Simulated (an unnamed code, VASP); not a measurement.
**Cross-check of MoS2 between VASP and the unnamed code**

One calculation is typed for both programs; each brings its own data sets. How far apart do they land? Of the first pair: The structure shown is the start of the unnamed-code relaxation below; VASP solves that cell, so the two are compared at the walk's first step.

Main program and level: unnamed code; plane waves, with VASP 6.6.1 beside it; PBEsol.

## (1) Starting point

The cell holds 3 atoms: 1 Mo and 2 S. Its edges and angles: a = 3.141 Å, b = 3.141 Å, c = 30.000 Å, α = 90.0°, β = 90.0°, γ = 120.0°. Vacuum lies along c.

## (2) the unnamed code: relaxation, PBEsol

The unnamed code runs on its PAW soft_1 files.

The two programs are compared at the cell with which this relaxation starts, whose forces are those of its first step.

File input.yaml:

```yaml
crystal:
  lattice:
    - [3.1406000642, 0.0, 0.0]
    - [-1.5703000321, 2.7198394387, 0.0]
    - [0.0, 0.0, 30.0]
  atoms:
    - { symbol: Mo, position: [0.3333333333, 0.6666666667, 0.3333333333] }
    - { symbol: S, position: [0.6666666667, 0.3333333333, 0.3852806923] }
    - { symbol: S, position: [0.6666666667, 0.3333333333, 0.2813859744] }
  periodic: [true, true, false]
kpoints:
  mp_grid: { grid: [12, 12, 1] }
hamiltonian:
  xc: pbesol
  pseudopotentials: { kind: paw, paw: { folder: soft_1 }, xc_functional: pbe }
scf:
  occupations: { method: fixed }
output:
  forces: true
  stress: true
  eigenvalues: true
  write_density: true
  write_potential: true
  elf: true
  volumetric_format: npy
relax:
  adjacent_minimum: "off"
  f_tol: 0.001
  max_steps: 60
  cell: { stress_2d_tol: 0.002 }
```

Started as:

```console
$ dft run input.yaml --threads 4 --pin off --max-ram 16384MiB --backend cpu --events-out ev --progress --plain --runs-dir out
```

Numbers of over 12 decimals in the logs are rounded to 6 here.

Output:

```text
Engine: dft, x86_64-unknown-linux-gnu
Pseudopotentials: kind: paw
Pseudopotential: Mo, paw, valence charge 14, recommended cutoff 420 eV (normal), soft_1/Mo.paw
Pseudopotential: S, paw, valence charge 6, recommended cutoff 420 eV (normal), soft_1/S.paw
Functional definition: PBEsol
  exchange = pbesol_x
  correlation = pbesol_c
Crystal: 3 atoms, lattice volume = 256.258 Å³
Basis set: ecut = 420 eV, 4961 PW (Γ), exchange–correlation on 48×48×432 points (8 copies of the dense FFT grid, shifted against one another)
Bands: 17, of which v1, the nominal top of the filled ones, is band 13 counted from 1 (12 counted from 0)
Symmetry: 12 space group operations
Space group: P-6m2 (ITA 187), of the structure as read, at distance tolerance 6.4e-5 Å
k-points: 19 of 144 (time reversal used)
Non-local potential: Mo, projectors of the file, l = 0: 3, l = 1: 2, l = 2: 2, l = 3: 1
Non-local potential: S, projectors of the file, l = 0: 2, l = 1: 2, l = 2: 1
PAW form: soft (Blöchl's): semilocal exchange-correlation on the pseudo side does not see the compensation charge
PAW frozen core: Mo, regenerated for the run's functional, and the local potential with it (the file was generated under x = pbe(κ = 0.804, μ = 0.219515), c = pbe(β = 0.066725))
PAW frozen core: S, regenerated for the run's functional, and the local potential with it (the file was generated under x = pbe(κ = 0.804, μ = 0.219515), c = pbe(β = 0.066725))
PAW one-centre angular grid: Mo, 590 points (default); XC on 64 Gauss nodes
PAW one-centre angular grid: S, 110 points (default); XC on 64 Gauss nodes
Initial density: superposition of atomic densities (neutral atoms: chi_scale 0, normalization atom)
Initial wavefunctions: pseudopotential atomic-orbital guess
Functional: x = pbesol(κ = 0.804, μ = 0.123457), c = pbesol(β = 0.046)
SCF iter   1: F=—  HF=-6671.600518 eV  |F-HF|=—  |Δ(HF+E_count)|=         —  Δρ=3.93e-2  dr2=5.77e0  ethr=3.10e-3  ⟨swp⟩=7.8  Hψ=2362  notcnv=0  defer=30
preconditioner: auto → none  [insulator: Δε(μ)=1.861 eV  Ē_g=9.012 eV  n_scr=16 (ndim 8)  ℏωp=9.8 eV  f_vac=0.759  ε∞_Penn≈2.2]
SCF iter   2: F=—  HF=-6672.599311 eV  |F-HF|=—  |Δ(HF+E_count)|=   9.99e-1  Δρ=5.10e-2  dr2=1.88e1  ethr=3.10e-3  ⟨swp⟩=5.8  Hψ=1313  notcnv=0  defer=32  recentre
SCF iter   3: F=—  HF=-6670.488839 eV  |F-HF|=—  |Δ(HF+E_count)|=    2.11e0  Δρ=2.02e-2  dr2=1.62e0  ethr=3.10e-3  ⟨swp⟩=5.8  Hψ=1217  notcnv=0  defer=28
SCF iter   4: F=—  HF=-6670.181459 eV  |F-HF|=—  |Δ(HF+E_count)|=   3.07e-1  Δρ=5.37e-3  dr2=3.27e-2  ethr=3.10e-3  ⟨swp⟩=4.3  Hψ=921  notcnv=0  defer=35
SCF iter   5: F=—  HF=-6670.176106 eV  |F-HF|=—  |Δ(HF+E_count)|=   5.35e-3  Δρ=1.47e-3  dr2=9.34e-3  ethr=1.26e-4  ⟨swp⟩=3.9  Hψ=801  notcnv=0  defer=38
SCF iter   6: F=—  HF=-6670.174276 eV  |F-HF|=—  |Δ(HF+E_count)|=   1.83e-3  Δρ=1.68e-4  dr2=3.34e-5  ethr=3.59e-5  ⟨swp⟩=3.7  Hψ=674  notcnv=0  defer=38
SCF iter   7: F=—  HF=-6670.174277 eV  |F-HF|=—  |Δ(HF+E_count)|=   6.86e-7  Δρ=3.73e-5  dr2=3.37e-6  ethr=1.28e-7  ⟨swp⟩=4.1  Hψ=879  notcnv=0  defer=38
SCF iter   8: F=—  HF=-6670.174277 eV  |F-HF|=—  |Δ(HF+E_count)|=   3.48e-7  Δρ=1.06e-5  dr2=2.11e-7  ethr=1.29e-8  ⟨swp⟩=3.2  Hψ=610  notcnv=0  defer=38
SCF iter   9: F=-6670.174277 eV  HF=-6670.174277 eV  |F-HF|=1.43e-9  |Δ(HF+E_count)|=   2.86e-8  Δρ=1.30e-6  dr2=3.98e-9  ethr=3.85e-10  ⟨swp⟩=27.1  Hψ=5007  notcnv=0
SCF 1 converged in 9 iterations: F = -6670.174277 eV  dr2 = 3.98e-9
  greatest PAW one-centre occupation: 0.999 electrons in one spin orbital (limit 2), on the Mo atom at site 0 (counted from 0), in its partial waves of l = 0
relax step   1: F+E_penalty+E_count = -6670.17427676 eV  Δ(F+E_penalty+E_count) = +0.000e0 eV  max|allowed force component| = 2.338e-5 eV/Å  Δτ_max = 0.0000 Å  P = +0.000 N/m  Ω = 256.258 Å³  fix = [c, alpha, beta]  reactions: c +0.000 N/m  (9 SCF iters, dr2 threshold 1.00e-7 eV, accepted)
Initial density: handed on by an earlier stage of this run
Initial wavefunctions: pseudopotential atomic-orbital guess (no wavefunctions were taken with the density)
iter 1 solved again at ethr=5.84e-7 eV; its pass at ethr=3.10e-3 eV (dr2=1.52e-4 eV) is discarded
SCF iter   1: F=—  HF=-6670.174276 eV  |F-HF|=—  |Δ(HF+E_count)|=         —  Δρ=2.28e-6  dr2=1.94e-8  ethr=5.84e-7  ⟨swp⟩=5.8  Hψ=3843  notcnv=0  defer=38
eigensolver tolerance schedule: the retry pair's looser diagonalisation over-reported the residual by 7817.99 of it (diagonalisation noise at an unbounded share of the residual, at the tolerance the schedule requests for it); recorded, not acted on — ethr = c·dr2/N_el stays at c = 1.0e-1
preconditioner: auto → none  [insulator: Δε(μ)=1.806 eV  Ē_g=8.212 eV  n_scr=16 (ndim 8)  ℏωp=9.8 eV  f_vac=0.767  ε∞_Penn≈2.4]
SCF iter   2: F=—  HF=-6670.174277 eV  |F-HF|=—  |Δ(HF+E_count)|=   4.35e-7  Δρ=2.13e-6  dr2=6.08e-8  ethr=7.47e-11  ⟨swp⟩=6.7  Hψ=1340  notcnv=0  defer=38
SCF iter   3: F=—  HF=-6670.174277 eV  |F-HF|=—  |Δ(HF+E_count)|=   8.97e-9  Δρ=1.52e-6  dr2=8.73e-9  ethr=7.47e-11  ⟨swp⟩=3.2  Hψ=560  notcnv=0  defer=38
SCF iter   4: F=—  HF=-6670.174277 eV  |F-HF|=—  |Δ(HF+E_count)|=   1.48e-9  Δρ=5.80e-7  dr2=1.63e-9  ethr=3.36e-11  ⟨swp⟩=3.1  Hψ=498  notcnv=0  defer=38
SCF iter   5: F=—  HF=-6670.174277 eV  |F-HF|=—  |Δ(HF+E_count)|=  2.85e-10  Δρ=1.77e-7  dr2=6.20e-11  ethr=6.29e-12  ⟨swp⟩=3.6  Hψ=742  notcnv=0  defer=38
SCF iter   6: F=—  HF=-6670.174277 eV  |F-HF|=—  |Δ(HF+E_count)|=  1.82e-11  Δρ=1.34e-7  dr2=7.62e-11  ethr=2.38e-13 (applied; sched 1.00e-12)  ⟨swp⟩=3.5  Hψ=696  notcnv=0  defer=38
SCF iter   7: F=—  HF=-6670.174277 eV  |F-HF|=—  |Δ(HF+E_count)|=  6.37e-12  Δρ=5.58e-8  dr2=1.29e-11  ethr=2.93e-13 (applied; sched 1.00e-12)  ⟨swp⟩=2.5  Hψ=544  notcnv=0  defer=38
SCF iter   8: F=—  HF=-6670.174277 eV  |F-HF|=—  |Δ(HF+E_count)|=  9.09e-12  Δρ=3.31e-8  dr2=5.19e-12  ethr=4.98e-14 (applied; sched 1.00e-12)  ⟨swp⟩=2.3  Hψ=521  notcnv=0  defer=38
SCF iter   9: F=—  HF=-6670.174277 eV  |F-HF|=—  |Δ(HF+E_count)|=  2.00e-11  Δρ=6.25e-9  dr2=1.74e-13  ethr=2.00e-14 (applied; sched 1.00e-12)  ⟨swp⟩=3.5  Hψ=744  notcnv=0  defer=38
SCF iter  10: F=-6670.174277 eV  HF=-6670.174277 eV  |F-HF|=2.09e-11  |Δ(HF+E_count)|=  1.82e-12  Δρ=6.09e-10  dr2=4.70e-15  ethr=1.00e-12  ⟨swp⟩=19.4  Hψ=2980  notcnv=0
SCF 2 converged in 10 iterations: F = -6670.174277 eV  dr2 = 4.70e-15
relax step   2: F+E_penalty+E_count = -6670.17427677 eV  Δ(F+E_penalty+E_count) = -1.496e-9 eV  max|allowed force component| = 1.535e-5 eV/Å  Δτ_max = 0.0000 Å  P = +0.000 N/m  Ω = 256.258 Å³  fix = [c, alpha, beta]  reactions: c +0.000 N/m  stress off target by 9.97e-5 N/m on what of the cell is left free  SCF on the basis re-selected at this cell (its energy is not comparable with the rows above)  (10 SCF iters)
basis re-selected at this cell: Δ(F+E_penalty+E_count) = -1.496e-9 eV, ΔP = -0.000 N/m vs the last step (what re-selecting the basis moved, of the pressure what is left beyond the Pulay correction that the steps carried, after the strain that the cell walked since its last selection, with what the two solves' SCF thresholds leave and, on support functions, any second-order correction that the steps lacked; it is no m [...]
SCF converged after 10 iterations
Free energy (F): -6670.174277 eV
Harris-Foulkes:  -6670.174277 eV  (|F-HF|=2.09e-11)
Internal energy: -6670.174277 eV  (E = F + TS)
E sigma→0 (E₀):  -6670.174277 eV
Fermi energy:    -5.968621 eV
--- Per-component energies (eV) ---
  E_band       = -576.720092
  E_kinetic    = 634.928659
  E_local      = -45286.642553  (includes V_loc(G=0)·N_el)
  E_nonlocal   = 219.087809
  E_hartree    = 22210.518077
  E_xc         = -351.935282
  E_vxc        = -385.283876  (∫ρ·V_xc dr)
  E_paw        = -4338.633640  (= ΣΔE_a)
  E_vpaw       = -179.846315  (= ΣTr[D̂ρ^β])
  E_aug_tail   = 0.000040  (compensation charges beyond the density's cutoff)
  E_ewald      = 20242.169414
  E_core_change = 0.333199  (= ΣΔE_core)
  E_smearing   = -0.000000  (= −TS)
  E_closure    = -0.000000  (closes the sum)
  Σ components = -6670.174277   (vs F -6670.174277, Δ=0.00e0)
--- Forces (eV/Å), atoms counted from 1 ---
  atom   1  Mo    -0.00000000     0.00000000    -0.00000000
  atom   2  S     -0.00000000     0.00000000     0.00001535
  atom   3  S     -0.00000000     0.00000000    -0.00001535
  max |Σ_I F_I| component: 4.39e-17 eV/Å
--- 2D stress c σ (N/m, compression-positive) ---
        0.000100      -0.000000       0.000000
       -0.000000       0.000100       0.000000
        0.000000       0.000000       0.000000
  P = ½ c Tr σ = 0.0001 N/m
--- Band table (eV; the first three rows and the last of 19) ---
  k-point 0: bands = [... 9 lower, -7.8155, -7.4266, -7.4266, -6.0406, -3.0716, -3.0716, -2.7952, -2.7952]
  k-point 1: bands = [... 9 lower, -8.2923, -7.5995, -7.1148, -6.0836, -3.2190, -3.1071, -2.9207, -2.8820]
  k-point 2: bands = [... 9 lower, -8.1506, -8.0049, -7.0302, -6.3013, -3.6041, -3.2856, -3.2095, -2.4509]
  k-point 18: bands = [... 9 lower, -9.5309, -8.9136, -8.1442, -5.9686, -4.1622, -2.9125, -2.2536, -0.8395]
--- Relaxed structure (1 steps of the walk, 1 accepted, 1 SCFs on fresh bases) ---
  F+E_penalty+E_count = -6670.17427677 eV   max|allowed force component| = 1.535e-5 eV/Å   (the final SCF, on the basis selected at the relaxed cell)
  cell:  # Å, volume = 256.2578 Å³
    - [3.140600, 0.0, 0.0]
    - [-1.570300, 2.719839, 0.0]
    - [0.0, 0.0, 30.0]
  atoms:
    - { symbol: Mo, position: [0.333333, 0.666667, 0.333333] }
    - { symbol: S, position: [0.666667, 0.333333, 0.385281] }
    - { symbol: S, position: [0.666667, 0.333333, 0.281386] }
```

It took 6.2 s on 4 threads of Intel Xeon Platinum 8488C (Sapphire Rapids), shared host; peak memory 0.61 GiB.

## (3) VASP: single point, PBEsol, start cell, pair 1

The same cell, functional and mesh now go to VASP, with its own data sets.

Lines of VASP's logs that name or quote its potential files are left out.

File INCAR:

```
SYSTEM = MoS2
PREC = Accurate
ENCUT = 400
EDIFF = 1E-06
NELM = 120
ISMEAR = 0
SIGMA = 0.01
LREAL = .FALSE.
ALGO = Normal
GGA = PS
NBANDS = 19
LASPH = .TRUE.
LORBIT = 11
LWAVE = .FALSE.
LCHARG = .FALSE.
ISIF = 2
LDIPOL = .TRUE.
IDIPOL = 3
DIPOL = 0.5 0.5 0.333
LVHAR = .TRUE.
GGA_COMPAT = .FALSE.
EFERMI = MIDGAP
NELMDL = -8
KPAR = 2
```

File POSCAR:

```
MoS2
1.0
    3.1406000000      0.0000000000      0.0000000000
   -1.5703000000      2.7198390000      0.0000000000
    0.0000000000      0.0000000000     30.0000000000
Mo S
1 2
Direct
    0.3333333333      0.6666666667      0.3333333333
    0.6666666667      0.3333333333      0.3852807000
    0.6666666667      0.3333333333      0.2813859667
```

File KPOINTS:

```
Automatic mesh
0
Gamma
12 12 1
0 0 0
```

Potentials, in the order of the species: Mo_sv and S (PBE family, release 64).

Started as:

```console
$ mpirun -np 2 vasp_std
```

Output:

```text
[banner, memory and clock lines left out]
running    2 mpi-ranks, on    1 nodes
 distrk:  each k-point on    1 cores,    2 groups
 distr:  one band on    1 cores,    1 groups

 POSCAR found type information on POSCAR MoS
 POSCAR found :  2 types and       3 ions
|                                                                             |
|               ----> ADVICE to this user running VASP <----                  |
|                                                                             |
|     You enforced a specific xc type in the INCAR file but a different       |
|     [... a line on the potential file left out ...]
|     I HOPE YOU KNOW WHAT YOU ARE DOING!                                     |
|                                                                             |

 LDA part: xc-table for (Slater+PW92), standard interpolation
 POSCAR, INCAR and KPOINTS ok, starting setup
 FFT: planning ... GRIDC
 FFT: planning ... GRID_SOFT
 FFT: planning ... GRID
 WAVECAR not read
 entering main loop
       N       E                     dE             d eps       ncg     rms          rms(c)
DAV:   1     0.135265900396E+03    0.13527E+03   -0.11739E+04  1026   0.833E+02
DAV:   2    -0.128205575197E+02   -0.14809E+03   -0.14419E+03  1013   0.201E+02
DAV:   3    -0.247569927056E+02   -0.11936E+02   -0.11898E+02  1027   0.534E+01
DAV:   4    -0.248842965650E+02   -0.12730E+00   -0.12702E+00   952   0.635E+00
DAV:   5    -0.248871629386E+02   -0.28664E-02   -0.28661E-02   969   0.883E-01
DAV:   6    -0.248872568293E+02   -0.93891E-04   -0.93888E-04   996   0.144E-01
DAV:   7    -0.248872612469E+02   -0.44177E-05   -0.44177E-05   967   0.274E-02
DAV:   8    -0.248872614803E+02   -0.23341E-06   -0.23334E-06   934   0.579E-03    0.260E+01
DAV:   9    -0.237936719131E+02    0.10936E+01   -0.99669E+00   772   0.199E+01    0.891E+00
DAV:  10    -0.236355086937E+02    0.15816E+00   -0.49851E+00   807   0.129E+01    0.613E+00
DAV:  11    -0.234265588981E+02    0.20895E+00   -0.10941E+00   816   0.644E+00    0.163E+00
DAV:  12    -0.234271625127E+02   -0.60361E-03   -0.41249E-02   898   0.122E+00    0.919E-01
DAV:  13    -0.234227441031E+02    0.44184E-02   -0.22767E-02   822   0.984E-01    0.132E-01
DAV:  14    -0.234224900525E+02    0.25405E-03   -0.79098E-04   809   0.196E-01    0.558E-02
[...]
DAV:  19    -0.234228678888E+02   -0.10298E-03   -0.92118E-06   905   0.158E-02    0.681E-03
DAV:  20    -0.234228982422E+02   -0.30353E-04   -0.16715E-06   737   0.650E-03    0.224E-03
DAV:  21    -0.234229340946E+02   -0.35852E-04   -0.25939E-06   736   0.614E-03    0.296E-03
DAV:  22    -0.234229450944E+02   -0.11000E-04   -0.35738E-07   667   0.321E-03    0.557E-04
DAV:  23    -0.234229532617E+02   -0.81674E-05   -0.22979E-07   621   0.142E-03    0.580E-04
DAV:  24    -0.234229577706E+02   -0.45089E-05   -0.12159E-07   657   0.950E-04    0.341E-04
DAV:  25    -0.234229594923E+02   -0.17217E-05   -0.26283E-08   553   0.498E-04    0.262E-04
DAV:  26    -0.234229602923E+02   -0.80004E-06   -0.85466E-09   481   0.357E-04
   1 F= -.23422960E+02 E0= -.23422960E+02  d E =0.000000E+00
```

Parts of OUTCAR (step 3):

```text
ion  position               nearest neighbor table
   1  0.333  0.667  0.333-   3 2.39   2 2.39   3 2.39   3 2.39   2 2.39   2 2.39
   2  0.667  0.333  0.385-   1 2.39   1 2.39   1 2.39
   3  0.667  0.333  0.281-   1 2.39   1 2.39   1 2.39

  LATTYP: Found a hexagonal cell.
 ALAT       =     3.1406000000
 C/A-ratio  =     9.5523148443

 Subroutine GETGRP returns: Found 12 space group operations
 (whereof  6 operations were pure point group operations)

The static configuration has the point symmetry C_3v.
 The point group associated with its full space group is D_3h.

 Found     19 irreducible k-points:

   k-points           NKPTS =     19   k-points in BZ     NKDIM =     19   number of bands    NBANDS=     19

   dimension x,y,z NGX =    20 NGY =   20 NGZ =  196
   dimension x,y,z NGXF=    40 NGYF=   40 NGZF=  392

   ENCUT  =  400.0 eV  29.40 Ry    5.42 a.u.   5.12  5.12 48.92*2*pi/ulx,y,z

   NELECT =      26.0000    total number of electrons

 k-points in reciprocal lattice and weights: Automatic mesh
   0.00000000  0.00000000  0.00000000       0.007
   0.08333333  0.00000000  0.00000000       0.042
   0.16666667 -0.00000000  0.00000000       0.042
   0.25000000 -0.00000000  0.00000000       0.042
   0.33333333 -0.00000000  0.00000000       0.042
   0.41666667 -0.00000000  0.00000000       0.042
   0.50000000 -0.00000000  0.00000000       0.021
   0.08333333  0.08333333  0.00000000       0.042
   0.16666667  0.08333333  0.00000000       0.083
[...]
0.33333333  0.25000000  0.00000000       0.083
   0.33333333  0.33333333  0.00000000       0.014

 dipolmoment           0.000000      0.000000      0.000003 electrons x Angstroem

 average (electrostatic) potential at core
       1 -84.5304       2 -94.5304       3 -94.5305

 E-fermi :  -2.3842

 k-point     1 :       0.0000    0.0000    0.0000
  band No.  band energies     occupation
    ...
      9      -5.9057      2.00000
     10      -5.1461      2.00000
     11      -4.7474      2.00000
     12      -4.7474      2.00000
     13      -3.3690      2.00000
     14      -0.3907      0.00000
     15      -0.3907      0.00000
     16      -0.1164      0.00000
     17      -0.1164      0.00000
     18       2.2265      0.00000
    ...

 k-point     2 :       0.0833    0.0000    0.0000
  band No.  band energies     occupation
    ...
      9      -5.7908      2.00000
     10      -5.6198      2.00000
     11      -4.9206      2.00000
     12      -4.4410      2.00000
     13      -3.4123      2.00000
     14      -0.5361      0.00000
     15      -0.4279      0.00000
     16      -0.2417      0.00000
     17      -0.2007      0.00000
     18       2.4070      0.00000
    ...

 k-point     3 :       0.1667   -0.0000    0.0000
  band No.  band energies     occupation
    ...
      9      -6.2893      2.00000
     10      -5.4708      2.00000
     11      -5.3266      2.00000
     12      -4.3620      2.00000
     13      -3.6302      2.00000
     14      -0.9239      0.00000
     15      -0.5979      0.00000
     16      -0.5301      0.00000
     17       0.2311      0.00000
     18       2.8303      0.00000
    ...

  Total       -0.0871896     -0.0871895     -0.1044270     -0.0000000      0.0000000      0.0000000
  in kB       -0.5451274     -0.5451273     -0.6528996     -0.0000000      0.0000000      0.0000000
  external PRESSURE =      -0.5810514 kB  Pullay stress =       0.0000000 kB

  energy-cutoff  :      400.00
  volume of cell :      256.26
      direct lattice vectors                 reciprocal lattice vectors
     3.140600000  0.000000000  0.000000000     0.318410495  0.183834411  0.000000000
    -1.570300000  2.719839000  0.000000000     0.000000000  0.367668822  0.000000000
     0.000000000  0.000000000 30.000000000     0.000000000  0.000000000  0.033333333

 POSITION                                       TOTAL-FORCE (eV/Angst)
 -----------------------------------------------------------------------------------
     -0.00000      1.81323     10.00000        -0.000000     -0.000000     -0.000000
      1.57030      0.90661     11.55842        -0.000000      0.000000      0.003063
      1.57030      0.90661      8.44158         0.000000      0.000000     -0.003063
 -----------------------------------------------------------------------------------
    total drift:                                0.000001     -0.000004      0.000067

  FREE ENERGIE OF THE ION-ELECTRON SYSTEM (eV)
  ---------------------------------------------------
  free  energy   TOTEN  =       -23.4229602923 eV

  energy  without entropy=      -23.4229602923  energy(sigma->0) =      -23.42296029

 vacuum level on the upper side and lower side of the slab         2.650         2.650

 total charge
# of ion       s       p       d       tot
------------------------------------------
    1        2.300   6.233   3.992  12.525
    2        1.357   2.329   0.000   3.686
    3        1.357   2.329   0.000   3.686
--------------------------------------------------
tot          5.014  10.891   3.992  19.897

[... 3 further parts left out ...]
```

This run has no spin polarisation, so a moment on Mo, if there is one, isn't seen.

## (4) Side by side

Known differences besides the potentials themselves: fixed occupations in the unnamed code, narrow Gaussian smearing in VASP; the unnamed code cuts the interaction across the vacuum, VASP repeats the sheet with a dipole correction (LDIPOL); the cutoff is 420 eV in the unnamed code and 400 eV in VASP; the unnamed code makes its cores anew for this functional, VASP keeps those of its PBE data sets. Total energies have different zeros and are not compared.

The largest component of a force difference here is 3 meV/Å. Where the cell holds vacuum, a pressure given here is an average over it and none of the material.

## (5) the unnamed code: relaxation, PBEsol

This run makes the geometry at which the two programs are then compared.

The structure compared here is the end of the unnamed-code relaxation.

This is the run of step 2 again, met here at its other cell.

(Part 1 of 2 ends here.)

[Lines on the potential files, build, host, timing and source positions are cut from VASP's logs without a mark.]

[Logs are printed without paths, hosts, clocks, repeated set-up lines and the standing remarks that a program may print on its own settings, such as how far it seeks lower states.]

[Hosts, paths, dates, database ids (printed as entryN), source tags and the programs' standing remarks are cut or masked in the printed files.]

[VASP runs that did not converge can be left out without a line of their own.]
